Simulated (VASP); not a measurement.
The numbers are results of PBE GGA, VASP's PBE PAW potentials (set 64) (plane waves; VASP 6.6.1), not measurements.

Input for VASP

**INCAR**
```
LMAXMIX=4
GGA=PE   ! PBE
ALGO=Fast
LWAVE=.False.
SYSTEM=Ge36S36
SIGMA=0.05
SYMPREC=1E-4
LVHAR=.True.
LCHARG=.False.
ISMEAR=0
ENCUT=400   ! plane-wave cut-off (eV)
PREC=Normal
LREAL=Auto
NELM=100   ! most electronic steps
EDIFF=1E-6
LORBIT=11   ! lm-projected
NELMIN=4
LASPH=.True.
```

**KPOINTS**
```
Automatic mesh
0
Gamma
1 1 1
0 0 0
```

### POSCAR
```
Ge36S36
1
   10.8297408122     0.0000000000     0.0000000000
    0.0000000000    11.0819186470     0.0000000000
    0.0000000000     0.0000000000    13.2304654149
Ge S
36 36
Direct
  0.8710126907   0.0833330000   0.1259690750
  0.1289873093   0.2500000000   0.2073649250
  0.6289873093   0.2500000000   0.2926350750
  0.3710126907   0.0833330000   0.0406979250
  0.8710126907   0.0833330000   0.4593020750
  0.1289873093   0.2500000000   0.5406979250
  0.6289873093   0.2500000000   0.6259690750
  0.3710126907   0.0833330000   0.3740309250
  0.8710126907   0.0833330000   0.7926350750
  0.1289873093   0.2500000000   0.8740309250
  0.6289873093   0.2500000000   0.9593020750
  0.3710126907   0.0833330000   0.7073649250
  0.8710126907   0.4166670000   0.1259690750
  0.1289873093   0.5833330000   0.2073649250
  0.6289873093   0.5833330000   0.2926350750
  0.3710126907   0.4166670000   0.0406979250
  0.8710126907   0.4166670000   0.4593020750
  0.1289873093   0.5833330000   0.5406979250
  0.6289873093   0.5833330000   0.6259690750
  0.3710126907   0.4166670000   0.3740309250
  0.8710126907   0.4166670000   0.7926350750
  0.1289873093   0.5833330000   0.8740309250
  0.6289873093   0.5833330000   0.9593020750
  0.3710126907   0.4166670000   0.7073649250
  0.8710126907   0.7500000000   0.1259690750
  0.1289873093   0.9166670000   0.2073649250
  0.6289873093   0.9166670000   0.2926350750
  0.3710126907   0.7500000000   0.0406979250
  0.8710126907   0.7500000000   0.4593020750
  0.1289873093   0.9166670000   0.5406979250
  0.6289873093   0.9166670000   0.6259690750
  0.3710126907   0.7500000000   0.3740309250
  0.8710126907   0.7500000000   0.7926350750
  0.1289873093   0.9166670000   0.8740309250
  0.6289873093   0.9166670000   0.9593020750
  0.3710126907   0.7500000000   0.7073649250
  0.6517874632   0.0833330000   0.1718597302
  0.3482125368   0.2500000000   0.1614742698
  0.8482125368   0.2500000000   0.0051927302
  0.1517874632   0.0833330000   0.3281402698
  0.6517874632   0.0833330000   0.5051927302
  0.3482125368   0.2500000000   0.4948072698
  0.8482125368   0.2500000000   0.3385257302
  0.1517874632   0.0833330000   0.6614742698
  0.6517874632   0.0833330000   0.8385257302
  0.3482125368   0.2500000000   0.8281402698
  0.8482125368   0.2500000000   0.6718597302
  0.1517874632   0.0833330000   0.9948072698
  0.6517874632   0.4166670000   0.1718597302
  0.3482125368   0.5833330000   0.1614742698
  0.8482125368   0.5833330000   0.0051927302
  0.1517874632   0.4166670000   0.3281402698
  0.6517874632   0.4166670000   0.5051927302
  0.3482125368   0.5833330000   0.4948072698
  0.8482125368   0.5833330000   0.3385257302
  0.1517874632   0.4166670000   0.6614742698
  0.6517874632   0.4166670000   0.8385257302
  0.3482125368   0.5833330000   0.8281402698
  0.8482125368   0.5833330000   0.6718597302
  0.1517874632   0.4166670000   0.9948072698
  0.6517874632   0.7500000000   0.1718597302
  0.3482125368   0.9166670000   0.1614742698
  0.8482125368   0.9166670000   0.0051927302
  0.1517874632   0.7500000000   0.3281402698
  0.6517874632   0.7500000000   0.5051927302
  0.3482125368   0.9166670000   0.4948072698
  0.8482125368   0.9166670000   0.3385257302
  0.1517874632   0.7500000000   0.6614742698
  0.6517874632   0.7500000000   0.8385257302
  0.3482125368   0.9166670000   0.8281402698
  0.8482125368   0.9166670000   0.6718597302
  0.1517874632   0.7500000000   0.9948072698
```

POTCAR, in this order: Ge S (PBE.64 set). Program: vasp_gam. Read from the step before: WAVECAR.

Output of the run:

### OUTCAR
```
 ion  position               nearest neighbor table
   1  0.871  0.083  0.126-  37 2.45  63 2.45  39 2.45
   2  0.129  0.250  0.207-  38 2.45  40 2.45  52 2.45
   3  0.629  0.250  0.293-  43 2.45  37 2.45  49 2.45
   4  0.371  0.083  0.041-  48 2.45  62 2.45  38 2.45
   5  0.871  0.083  0.459-  41 2.45  67 2.45  43 2.45
   6  0.129  0.250  0.541-  42 2.45  44 2.45  56 2.45
   7  0.629  0.250  0.626-  47 2.45  41 2.45  53 2.45
   8  0.371  0.083  0.374-  40 2.45  66 2.45  42 2.45
   9  0.871  0.083  0.793-  45 2.45  71 2.45  47 2.45
  10  0.129  0.250  0.874-  46 2.45  48 2.45  60 2.45
  11  0.629  0.250  0.959-  39 2.45  45 2.45  57 2.45
  12  0.371  0.083  0.707-  44 2.45  70 2.45  46 2.45
  13  0.871  0.417  0.126-  49 2.45  51 2.45  39 2.45
  14  0.129  0.583  0.207-  50 2.45  52 2.45  64 2.45
  15  0.629  0.583  0.293-  55 2.45  49 2.45  61 2.45
  16  0.371  0.417  0.041-  60 2.45  50 2.45  38 2.45
  17  0.871  0.417  0.459-  53 2.45  55 2.45  43 2.45
  18  0.129  0.583  0.541-  54 2.45  56 2.45  68 2.45
  19  0.629  0.583  0.626-  59 2.45  53 2.45  65 2.45
  20  0.371  0.417  0.374-  52 2.45  54 2.45  42 2.45
  21  0.871  0.417  0.793-  57 2.45  59 2.45  47 2.45
  22  0.129  0.583  0.874-  58 2.45  60 2.45  72 2.45
  23  0.629  0.583  0.959-  51 2.45  57 2.45  69 2.45
  24  0.371  0.417  0.707-  56 2.45  58 2.45  46 2.45
  25  0.871  0.750  0.126-  61 2.45  51 2.45  63 2.45
  26  0.129  0.917  0.207-  62 2.45  40 2.45  64 2.45
  27  0.629  0.917  0.293-  67 2.45  37 2.45  61 2.45
  28  0.371  0.750  0.041-  72 2.45  62 2.45  50 2.45
  29  0.871  0.750  0.459-  65 2.45  55 2.45  67 2.45
  30  0.129  0.917  0.541-  66 2.45  44 2.45  68 2.45
  31  0.629  0.917  0.626-  71 2.45  41 2.45  65 2.45
  32  0.371  0.750  0.374-  64 2.45  54 2.45  66 2.45
  33  0.871  0.750  0.793-  69 2.45  59 2.45  71 2.45
  34  0.129  0.917  0.874-  70 2.45  48 2.45  72 2.45
  35  0.629  0.917  0.959-  63 2.45  45 2.45  69 2.45
  36  0.371  0.750  0.707-  68 2.45  58 2.45  70 2.45
  37  0.652  0.083  0.172-   1 2.45  27 2.45   3 2.45
  38  0.348  0.250  0.161-   2 2.45   4 2.45  16 2.45
  39  0.848  0.250  0.005-  11 2.45   1 2.45  13 2.45
...
```

File OSZICAR:
```
       N       E                     dE             d eps       ncg     rms          rms(c)
DAV:   1    -0.325579094294E+03   -0.32558E+03   -0.98463E-06   476   0.518E-03    0.205E-03
RMM:   2    -0.325579093689E+03    0.60515E-06   -0.13616E-06   263   0.201E-03    0.967E-04
RMM:   3    -0.325579093439E+03    0.25043E-06   -0.66452E-07   284   0.117E-03    0.299E-04
RMM:   4    -0.325579093550E+03   -0.11126E-06   -0.14023E-07   191   0.599E-04
   1 F= -.32557909E+03 E0= -.32557909E+03  d E =-.115929E-13
```

### OUTCAR
```
------------------------ aborting loop because EDIFF is reached ----------------------------------------
  FORCE on cell =-STRESS in cart. coord.  units (eV):
  Direction    XX          YY          ZZ          XY          YZ          ZX
  --------------------------------------------------------------------------------------
  Total       12.4162567     27.4808818      3.7148192      0.0000000      0.0000000      0.0000000
  in kB       12.5283282     27.7289295      3.7483499      0.0000000      0.0000000      0.0000000
  external PRESSURE =      14.6685359 kB  Pullay stress =       0.0000000 kB
  volume of cell :     1587.85
      direct lattice vectors                 reciprocal lattice vectors
    10.829740812  0.000000000  0.000000000     0.092338313  0.000000000  0.000000000
     0.000000000 11.081918647  0.000000000     0.000000000  0.090237082  0.000000000
     0.000000000  0.000000000 13.230465415     0.000000000  0.000000000  0.075583131
  FREE ENERGIE OF THE ION-ELECTRON SYSTEM (eV)
  ---------------------------------------------------
  free  energy   TOTEN  =      -325.5790935502 eV

  energy  without entropy=     -325.5790935502  energy(sigma->0) =     -325.57909355

 total charge

# of ion       s       p       d       tot
------------------------------------------
    1        1.313   0.791   0.069   2.172
    2        1.313   0.791   0.069   2.172
    3        1.313   0.791   0.069   2.172
    4        1.313   0.791   0.069   2.172
    5        1.313   0.791   0.069   2.172
    6        1.313   0.791   0.069   2.172
    7        1.313   0.791   0.069   2.172
    8        1.313   0.791   0.069   2.172
    9        1.313   0.791   0.069   2.172
   10        1.313   0.791   0.069   2.172
   11        1.313   0.791   0.069   2.172
   12        1.313   0.791   0.069   2.172
   13        1.313   0.791   0.069   2.172
   14        1.313   0.791   0.069   2.172
   15        1.313   0.791   0.069   2.172
   16        1.313   0.791   0.069   2.172
   17        1.313   0.791   0.069   2.172
   18        1.313   0.791   0.069   2.172
   19        1.313   0.791   0.069   2.172
   20        1.313   0.791   0.069   2.172
   21        1.313   0.791   0.069   2.172
   22        1.313   0.791   0.069   2.172
   23        1.313   0.791   0.069   2.172
   24        1.313   0.791   0.069   2.172
   25        1.313   0.791   0.069   2.172
   26        1.313   0.791   0.069   2.172
   27        1.313   0.791   0.069   2.172
   28        1.313   0.791   0.069   2.172
   29        1.313   0.791   0.069   2.172
   30        1.313   0.791   0.069   2.172
   31        1.313   0.791   0.069   2.172
   32        1.313   0.791   0.069   2.172
   33        1.313   0.791   0.069   2.172
   34        1.313   0.791   0.069   2.172
   35        1.313   0.791   0.069   2.172
   36        1.313   0.791   0.069   2.172
   37        1.351   2.349   0.000   3.700
   38        1.351   2.349   0.000   3.700
   39        1.351   2.349   0.000   3.700
   40        1.351   2.349   0.000   3.700
   41        1.351   2.349   0.000   3.700
   42        1.351   2.349   0.000   3.700
   43        1.351   2.349   0.000   3.700
   44        1.351   2.349   0.000   3.700
   45        1.351   2.349   0.000   3.700
   46        1.351   2.349   0.000   3.700
   47        1.351   2.349   0.000   3.700
   48        1.351   2.349   0.000   3.700
   49        1.351   2.349   0.000   3.700
   50        1.351   2.349   0.000   3.700
   51        1.351   2.349   0.000   3.700
   52        1.351   2.349   0.000   3.700
   53        1.351   2.349   0.000   3.700
   54        1.351   2.349   0.000   3.700
   55        1.351   2.349   0.000   3.700
   56        1.351   2.349   0.000   3.700
   57        1.351   2.349   0.000   3.700
   58        1.351   2.349   0.000   3.700
   59        1.351   2.349   0.000   3.700
   60        1.351   2.349   0.000   3.700
   61        1.351   2.349   0.000   3.700
   62        1.351   2.349   0.000   3.700
   63        1.351   2.349   0.000   3.700
   64        1.351   2.349   0.000   3.700
   65        1.351   2.349   0.000   3.700
   66        1.351   2.349   0.000   3.700
   67        1.351   2.349   0.000   3.700
   68        1.351   2.349   0.000   3.700
   69        1.351   2.349   0.000   3.700
   70        1.351   2.349   0.000   3.700
   71        1.351   2.349   0.000   3.700
   72        1.351   2.349   0.000   3.700
--------------------------------------------------
tot         95.897 113.018   2.470 211.385
```
(Selected blocks of OUTCAR.)

The supercell is sampled at Γ alone, which is coarse: total energies, pressure and levels can be off, energies of defects by several tenths of an eV.

The cell is a supercell, built from a database entry that may be metastable or hypothetical.
